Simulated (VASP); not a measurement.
A convergence study with VASP on KMgF₃ (cubic perovskite): a few settings are varied, all else stays as given below, so the limit is that of these other settings. The cell's lengths are 1 % over those of the tabulated start and one atom is moved, so it is off equilibrium.

```yaml
crystal:
  lattice:
    - [4.02990, 0.00000, 0.00000]
    - [0.00000, 4.02990, 0.00000]
    - [0.00000, 0.00000, 4.02990]
  atoms:
    - { symbol: K, position: [0.00000, 0.00000, 0.00000] }
    - { symbol: Mg, position: [0.50000, 0.50000, 0.50000] }
    - { symbol: F, position: [0.50000, 0.00000, 0.50000] }
    - { symbol: F, position: [0.00000, 0.50000, 0.50000] }
    - { symbol: F, position: [0.51504, 0.50000, 0.00000] }
```

Level of theory: PBE GGA, VASP's PBE PAW potentials (set 64) (plane waves; VASP 6.6.1). The last row used: 900 eV cut-off, 4×4×4 Γ-centred mesh, Gaussian smearing of 0.050 eV, potentials K_sv Mg F_h.

Gaps are read on the run's mesh, which can miss a band edge. Energies of different potentials or hybrids have different zeros.

```tsv
setting	E (eV/atom)	pressure (GPa)	largest force (eV/Å)	gap on the mesh (eV)	plane waves
ENCUT = 300, POTCAR K_sv Mg F	-4.9923	-57.75	0.132	7.120	804
ENCUT = 400, POTCAR K_sv Mg F	-4.9038	-7.07	0.177	7.085	1213
ENCUT = 520, POTCAR K_sv Mg F	-4.8881	0.83	0.173	7.053	1791
ENCUT = 300, POTCAR K_pv Mg F	-4.9763	-57.03	0.142	7.114	804
ENCUT = 400, POTCAR K_pv Mg F	-4.8890	-6.55	0.185	7.078	1213
ENCUT = 520, POTCAR K_pv Mg F	-4.8734	1.38	0.181	7.046	1791
ENCUT = 700, POTCAR K_pv Mg F	-4.8766	1.19	0.181	7.050	2800
ENCUT = 300, POTCAR K_sv Mg_pv F	[?]	[?]	[?]	[?]	804
ENCUT = 400, POTCAR K_sv Mg_pv F	[?]	[?]	0.174	[?]	1213
ENCUT = 520, POTCAR K_sv Mg_pv F	-4.8781	1.25	0.170	7.060	1791
ENCUT = 700, POTCAR K_sv Mg_pv F	-4.8816	1.01	0.170	7.064	2800
ENCUT = 900, POTCAR K_sv Mg_pv F	-4.8821	1.50	0.170	7.066	4032
ENCUT = 400, POTCAR K_sv Mg_sv F	-4.9045	-20.14	0.174	7.146	1213
ENCUT = 520, POTCAR K_sv Mg_sv F	-4.8827	0.61	0.170	7.067	1791
ENCUT = 700, POTCAR K_sv Mg_sv F	-4.8853	0.91	0.170	7.070	2800
ENCUT = 900, POTCAR K_sv Mg_sv F	-4.8834	1.46	0.170	7.068	4032
ENCUT = 300, POTCAR K_sv Mg F_s	-4.8865	-1.76	0.174	7.054	804
ENCUT = 520, POTCAR K_sv Mg F_s	-4.8870	0.84	0.173	7.048	1791
ENCUT = 700, POTCAR K_sv Mg F_s	-4.8878	1.14	0.173	7.048	2800
ENCUT = 900, POTCAR K_sv Mg F_s	-4.8880	1.15	0.173	7.048	4032
ENCUT = 300, POTCAR K_sv Mg F_h	-2.2781	-372.03	0.118	4.542	804
ENCUT = 520, POTCAR K_sv Mg F_h	-4.6166	-96.98	0.188	6.797	1791
ENCUT = 700, POTCAR K_sv Mg F_h	-4.8767	-15.60	0.165	7.052	2800
ENCUT = 900, POTCAR K_sv Mg F_h	-4.8931	0.30	0.173	7.061	4032
```

Some entries are withheld; supply them.

- ENCUT = 400, POTCAR K_sv Mg_pv F, E (eV/atom): -4.8914
- ENCUT = 400, POTCAR K_sv Mg_pv F, pressure (GPa): -8.33
- ENCUT = 400, POTCAR K_sv Mg_pv F, gap on the mesh (eV): 7.091
- ENCUT = 300, POTCAR K_sv Mg_pv F, E (eV/atom): -4.8958
- ENCUT = 300, POTCAR K_sv Mg_pv F, pressure (GPa): -82.48
- ENCUT = 300, POTCAR K_sv Mg_pv F, largest force (eV/Å): 0.134
- ENCUT = 300, POTCAR K_sv Mg_pv F, gap on the mesh (eV): 7.118

Left out are rungs that failed or repeat a setting and relaxations that didn't move; long series are thinned to 24 rows.

The compound is KMgF3 in the cubic perovskite structure. The cell was not relaxed at this level, it is distorted from the ideal structure.
